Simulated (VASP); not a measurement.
# TiSeS in VASP: a series of runs

The runs below take TiSeS through single point, with PBE+D3(BJ).

Everything below comes from runs of VASP 6.6.1. Logs are shortened: lines on timing, memory, paths and dates and some standing lists are left out, and cuts for length are marked.

### Step 1. The structure

The cell holds a slab with vacuum, 3 atoms: a = 3.427 Å, b = 3.427 Å, c = 32.000 Å, α = 90.00°, β = 90.00°, γ = 120.00°.

The cell was built by a generator and needn't be a form met in nature.

### Step 2. Single point, PBE+D3(BJ)

File INCAR:

```
SYSTEM = TiSeS
  PREC = Accurate
  ENCUT = 520
  EDIFF = 1E-6
  ISMEAR = 0
  SIGMA = 0.1
  LREAL = .FALSE.
  LASPH = .TRUE.
  NELM = 100
  ALGO = Fast
  ISIF = 2
  LWAVE = .FALSE.
  LCHARG = .FALSE.
  LDIPOL = .TRUE.
  IDIPOL = 3
  DIPOL = 0.5 0.5 0.500
  GGA = PE
  IVDW = 12
  NBANDS = 19
```

File KPOINTS:

```
Automatic mesh
0
G
  15 15 1
  0 0 0
```

File POSCAR:

```
TiSeS
1.0
    3.4270804683      0.0000000000      0.0000000000
   -1.7135402342      2.9679387463      0.0000000000
    0.0000000000      0.0000000000     32.0000000000
Ti S Se
1 1 1
Direct
    0.0000000000      0.0000000000      0.5029331059
    0.3333333333      0.6666666667      0.5452550680
    0.6666666667      0.3333333333      0.4518118261
```

Potentials or basis: VASP PAW PBE potentials, release 64 (Ti_sv, S, Se).

Launch:

```sh
cat potpaw_PBE.64/Ti_sv/POTCAR potpaw_PBE.64/S/POTCAR potpaw_PBE.64/Se/POTCAR > POTCAR
mpirun -np 1 vasp_std > vasp.out
```

OUTCAR:

```text
SYSTEM = TiSeS
   PREC = Accurate
   ENCUT = 520
   EDIFF = 1E-6
   ISMEAR = 0
   LREAL = .FALSE.
   LASPH = .TRUE.
   NELM = 100
   ISIF = 2
   GGA = PE
   IVDW = 12
 IVDW          = 12

 ion  position               nearest neighbor table
   1  0.000  0.000  0.503-   2 2.40   2 2.40   2 2.40   3 2.57   3 2.57   3 2.57
   2  0.333  0.667  0.545-   1 2.40   1 2.40   1 2.40
   3  0.667  0.333  0.452-   1 2.57   1 2.57   1 2.57

  LATTYP: Found a hexagonal cell.
 ALAT       =     3.4270804683
 C/A-ratio  =     9.3373938243

  Lattice vectors:

 A1 = (   3.4270804683,   0.0000000000,   0.0000000000)
 A2 = (  -1.7135402342,   2.9679387463,   0.0000000000)
 A3 = (   0.0000000000,   0.0000000000,  32.0000000000)

Analysis of symmetry for initial positions (statically):
=====================================================================
 Subroutine PRICEL returns:
 Original cell was already a primitive cell.

 Routine SETGRP: Setting up the symmetry group for a
 hexagonal supercell.

 Subroutine GETGRP returns: Found  6 space group operations
 (whereof  6 operations were pure point group operations)
 out of a pool of 24 trial point group operations.

The static configuration has the point symmetry C_3v.

Analysis of symmetry for dynamics (positions and initial velocities):
=====================================================================
 Subroutine PRICEL returns:
 Original cell was already a primitive cell.

 Routine SETGRP: Setting up the symmetry group for a
 hexagonal supercell.

 Subroutine GETGRP returns: Found  6 space group operations
 (whereof  6 operations were pure point group operations)
 out of a pool of 24 trial point group operations.

The dynamic configuration has the point symmetry C_3v.

 Subroutine INISYM returns: Found  6 space group operations
 (whereof  6 operations are pure point group operations),
 and found     1 'primitive' translations

----------------------------------------------------------------------------------------

                                     Primitive cell

  volume of cell :     325.4837

  direct lattice vectors                    reciprocal lattice vectors
     3.427080468  0.000000000  0.000000000     0.291793557  0.168467089  0.000000000
    -1.713540234  2.967938746  0.000000000     0.000000000  0.336934177  0.000000000
     0.000000000  0.000000000 32.000000000     0.000000000  0.000000000  0.031250000

  length of vectors
     3.427080468  3.427080468 32.000000000     0.336934177  0.336934177  0.031250000

  position of ions in fractional coordinates (direct lattice)
     0.000000000  0.000000000  0.502933106
     0.333333333  0.666666667  0.545255068
     0.666666667  0.333333333  0.451811826

  ion indices of the primitive-cell ions
   primitive index   ion index
                 1           1
                 2           2
                 3           3

----------------------------------------------------------------------------------------

 KPOINTS: Automatic mesh

Automatic generation of k-mesh.
 Grid dimensions read from file:
 generate k-points for:   15   15    1

 Generating k-lattice:

  Cartesian coordinates                     Fractional coordinates (reciprocal lattice)
     0.019452904  0.011231139  0.000000000     0.066666667  0.000000000  0.000000000
     0.000000000  0.022462278  0.000000000     0.000000000  0.066666667  0.000000000
     0.000000000  0.000000000  0.031250000     0.000000000  0.000000000  1.000000000

  Length of vectors
     0.022462278  0.022462278  0.031250000

  Shift w.r.t. Gamma in fractional coordinates (k-lattice)
     0.000000000  0.000000000  0.000000000

 Subroutine IBZKPT returns following result:
 ===========================================

 Found     27 irreducible k-points:

 Following reciprocal coordinates:
            Coordinates               Weight
  0.000000  0.000000  0.000000      1.000000
  0.066667  0.000000  0.000000      6.000000
  0.133333  0.000000  0.000000      6.000000
  0.200000  0.000000  0.000000      6.000000
  0.266667  0.000000  0.000000      6.000000
  0.333333  0.000000  0.000000      6.000000
[... 16 lines left out ...]
  0.333333  0.200000  0.000000     12.000000
  0.400000  0.200000  0.000000      6.000000
 [... further k-points ...]
   k-points           NKPTS =     27   k-points in BZ     NKDIM =     27   number of bands    NBANDS=     19
   number of dos      NEDOS =    301   number of ions     NIONS =      3
   total plane-waves  NPLWV = 188160
   dimension x,y,z NGX =    28 NGY =   28 NGZ =  240
   dimension x,y,z NGXF=    56 NGYF=   56 NGZF=  480
   ions per type =               1   1   1
   NGX,Y,Z   is equivalent  to a cutoff of  13.58, 13.58, 12.47 a.u.
   NGXF,Y,Z  is equivalent  to a cutoff of  27.17, 27.17, 24.94 a.u.
 SYSTEM =  TiSeS
   PREC   = accura    normal or accurate (medium, high low for compatibility)
   ISTART =      0    job   : 0-new  1-cont  2-samecut
   ICHARG =      2    charge: 1-file 2-atom 10-const
   ISPIN  =      1    spin polarized calculation?
   LNONCOLLINEAR =      F non collinear calculations
   LSORBIT =      F    spin-orbit coupling
   LASPH  =      T    aspherical Exc in radial PAW
   ENCUT  =  520.0 eV  38.22 Ry    6.18 a.u.   6.37  6.37 59.50*2*pi/ulx,y,z
   NELM   =    100;   NELMIN=  2; NELMDL= -5     # of ELM steps
   EDIFF  = 0.1E-05   stopping-criterion for ELM
[... 8 lines left out ...]
   TEBEG  =    0.0;   TEEND  =   0.0 temperature during run
   PSTRESS=    0.0 pullay stress
   NELECT =      24.0000    total number of electrons
   NUPDOWN=      -1.0000    fix difference up-down
   EMIN   =  10.00;   EMAX   =-10.00  energy-range for DOS
   EFERMI =   0.00;   METHOD = LEGACY
   ISMEAR =     0;   SIGMA  =   0.10  broadening in eV -4-tet -1-fermi 0-gaus
   EFERMI_NEDOS =   21; number of points for ismear=-14 and -15
   IALGO  =     68    algorithm
   IMIX   =      4    mixing-type and parameters
     AMIX     =   0.40;   BMIX     =  1.00
     AMIX_MAG =   1.60;   BMIX_MAG =  1.00
  volume/ion in A,a.u.               =     108.49       732.16
  Fermi-wavevector in a.u.,A,eV,Ry     =   0.686492  1.297282  6.412036  0.471271
  Thomas-Fermi vector in A             =   1.766736
   LORBIT       =      0    0 simple, 1 ext, 2 COOP (PROOUT), +10 PAW based schemes
   GGA     = PE    functional components
   LHFCALC =     F    Hartree Fock is set to
   AEXX    =    0.0000 exact exchange contribution
   IVDW    =    12    specifies the selected vdW correction
   LEPSILON=     F    determine dielectric tensor
   LRPA    =     F    only Hartree local field effects (RPA)
 non-spin polarized calculation
 RMM-DIIS sequential band-by-band and
 Gauss-broadening in eV      SIGMA  =   0.10
  energy-cutoff  :      520.00
  volume of cell :      325.48
 maximum number of plane-waves:      8825
 NGX is ok and might be reduce to    28
   NGX = 13   NGY = 13   NGZ =119

 dipolmoment           0.000000      0.000000     -0.002674 electrons x Angstroem

 number of electron      23.9999998 magnetization

 dipolmoment           0.000000      0.000000      0.004619 electrons x Angstroem

 Free energy of the ion-electron system (eV)
  ---------------------------------------------------
  ext. energy  EPLUGINS =         0.00000000
  ---------------------------------------------------
  free energy    TOTEN  =       -19.08931183 eV

  energy without entropy =      -19.08471029  energy(sigma->0) =      -19.08701106

 E-fermi :  -3.4225     XC(G=0):  -2.2279

 val. band max:       -3.4385337738   @ k =   0.4667  -0.0000   0.0000
 cond. band min:      -3.4053975688   @ k =   0.0667   0.0000   0.0000
 fundamental gap:      0.0331362050
 Fermi energy:        -3.4224846695

 k-point     1 :       0.0000    0.0000    0.0000
  band No.  band energies     occupation
      1     -61.0475      2.00000
      2     -37.2730      2.00000
      3     -37.2474      2.00000
      4     -37.2474      2.00000
      5     -17.2045      2.00000
      6     -16.1498      2.00000
[... 11 lines left out ...]
     18       1.3437      0.00000
     19       1.6930      0.00000

 k-point     2 :       0.0667    0.0000    0.0000
  band No.  band energies     occupation
      1     -61.0470      2.00000
      2     -37.2719      2.00000
      3     -37.2528      2.00000
      4     -37.2486      2.00000
      5     -17.1526      2.00000
      6     -16.1276      2.00000
[... 11 lines left out ...]
     18       1.4518      0.00000
     19       1.7554      0.00000

 k-point     3 :       0.1333    0.0000    0.0000
  band No.  band energies     occupation
      1     -61.0456      2.00000
      2     -37.2698      2.00000
      3     -37.2669      2.00000
      4     -37.2521      2.00000
      5     -17.0014      2.00000
      6     -16.0640      2.00000
[... 11 lines left out ...]
     18       1.7208      0.00000
     19       1.9819      0.00000

 k-point     4 :       0.2000    0.0000    0.0000
  band No.  band energies     occupation
      1     -61.0436      2.00000
      2     -37.2902      2.00000
      3     -37.2641      2.00000
      4     -37.2571      2.00000
      5     -16.7649      2.00000
      6     -15.9671      2.00000
[... 407 lines left out ...]
     18       3.3973      0.00000
     19       3.8638      0.00000

 k-point    23 :       0.3333    0.2000    0.0000
  band No.  band energies     occupation
      1     -61.0357      2.00000
      2     -37.3524      2.00000
      3     -37.2991      2.00000
      4     -37.2465      2.00000
      5     -15.6695      2.00000
      6     -15.5082      2.00000
[... 11 lines left out ...]
     18       3.3937      0.00000
     19       3.9088      0.00000

 k-point    24 :       0.4000    0.2000    0.0000
  band No.  band energies     occupation
      1     -61.0353      2.00000
      2     -37.3548      2.00000
      3     -37.3020      2.00000
      4     -37.2457      2.00000
      5     -15.6207      2.00000
      6     -15.4625      2.00000
[... 11 lines left out ...]
     18       3.4581      0.00000
     19       3.7315      0.00000

 [... further k-points ...]

------------------------ aborting loop because EDIFF is reached ----------------------------------------

 vacuum level on the upper side and lower side of the slab       (xc-potential included)         0.030        -0.053

 Edisp (eV)   -0.87609

 E8    (eV) :    -0.3939

  FORCE on cell =-STRESS in cart. coord.  units (eV):
  Direction    XX          YY          ZZ          XY          YZ          ZX
  --------------------------------------------------------------------------------------
  -------------------------------------------------------------------------------------
  Total      -0.00821    -0.00821     0.01787     0.00000    -0.00000     0.00000
  in kB      -0.04040    -0.04040     0.08794     0.00000    -0.00000     0.00000
  external pressure =        0.00 kB  Pullay stress =        0.00 kB

 VOLUME and BASIS-vectors are now :
 -----------------------------------------------------------------------------
  energy-cutoff  :      520.00
  volume of cell :      325.48
      direct lattice vectors                 reciprocal lattice vectors
     3.427080468  0.000000000  0.000000000     0.291793557  0.168467089  0.000000000
    -1.713540234  2.967938746  0.000000000     0.000000000  0.336934177  0.000000000
     0.000000000  0.000000000 32.000000000     0.000000000  0.000000000  0.031250000

 POSITION                                       TOTAL-FORCE (eV/Angst)
 -----------------------------------------------------------------------------------
      0.00000      0.00000     16.09386        -0.000000      0.000000      0.006037
     -0.00000      1.97863     17.44816         0.000000     -0.000000      0.010616
      1.71354      0.98931     14.45798        -0.000000      0.000000     -0.016653
 -----------------------------------------------------------------------------------
    total drift:                                0.000000     -0.000000      0.000160

  FREE ENERGIE OF THE ION-ELECTRON SYSTEM (eV)
  ---------------------------------------------------
  free  energy   TOTEN  =       -19.9654036317 eV

  energy  without entropy=      -19.9608020903  energy(sigma->0) =      -19.96310286

 vacuum level on the upper side and lower side of the slab         2.018         1.936
```

Run time: 8.6 min. Hardware: 1 thread of Intel Xeon Platinum 8259CL at 2.50GHz (Skylake/Cascade Lake), shared host; peak memory 0.58 GiB.

Results:

* Free energy: -19.9654 eV
* Largest force: 0.017 eV/Å
* Band gap on the k mesh: none (metal or under the smearing width)
* Dispersion energy per atom: -0.292 eV

Forces on the atoms (eV/Å):
```
Ti   0.000  0.000  0.006
S    0.000  0.000  0.011
Se   0.000  0.000 -0.017
```

### Step 3. Single point, PBE+D3(BJ)

This run uses another cell than the first one, of 108.07 Å³/atom, 0.996 times its volume.

File INCAR:

```
SYSTEM = TiSeS
  PREC = Accurate
  ENCUT = 520
  EDIFF = 1E-6
  ISMEAR = 0
  SIGMA = 0.1
  LREAL = .False.
  LASPH = .True.
  NELM = 100
  ALGO = Fast
  ISIF = 2
  LWAVE = .False.
  LCHARG = .False.
  LDIPOL = .True.
  IDIPOL = 3
  DIPOL = 0.5 0.5 0.500
  GGA = PE
  IVDW = 12
  NBANDS = 19
```

File KPOINTS:

```
Automatic mesh
0
Gamma
  15 15 1
  0 0 0
```

File POSCAR:

```
TiSeS
1.0
    3.4202897947      0.0000000000      0.0000000000
   -1.7101448974      2.9620578505      0.0000000000
    0.0000000000      0.0000000000     32.0000000000
Ti S Se
1 1 1
Direct
    0.0000000000      0.0000000000      0.5029365624
    0.3333333333      0.6666666667      0.5454187974
    0.6666666667      0.3333333333      0.4516446402
```

Potentials or basis: VASP PAW PBE potentials, release 64 (Ti_sv, S, Se).

Launch:

```sh
cat potpaw_PBE.64/Ti_sv/POTCAR potpaw_PBE.64/S/POTCAR potpaw_PBE.64/Se/POTCAR > POTCAR
mpirun -np 1 vasp_std > vasp.out
```

It took 8 min on 1 thread of Intel Xeon Platinum 8259CL at 2.50GHz (Skylake/Cascade Lake), shared host; peak memory 0.57 GiB.

It converged, with:

| Item | Value |
| --- | --- |
| Free energy | -19.9652 eV |
| Largest force | 0.011 eV/Å |
| Band gap on the k mesh | none (metal or under the smearing width) |
| Dispersion energy per atom | -0.293 eV |

Forces in eV/Å, atoms in the order of the input:
```
Ti   0.000  0.000 -0.001
S    0.000  0.000 -0.010
Se   0.000  0.000  0.011
```

Levels at points of the mesh, in eV from the Fermi level:
```csv
k point,band 8,band 9,band 10,band 11,band 12,band 13,band 14,band 15,band 16,band 17
"(0.00, 0.00, 0.00)",-2.62,-2.62,-1.69,0.45,0.45,0.48,0.48,0.96,3.61,3.61
```

[end of part 1 of 2]
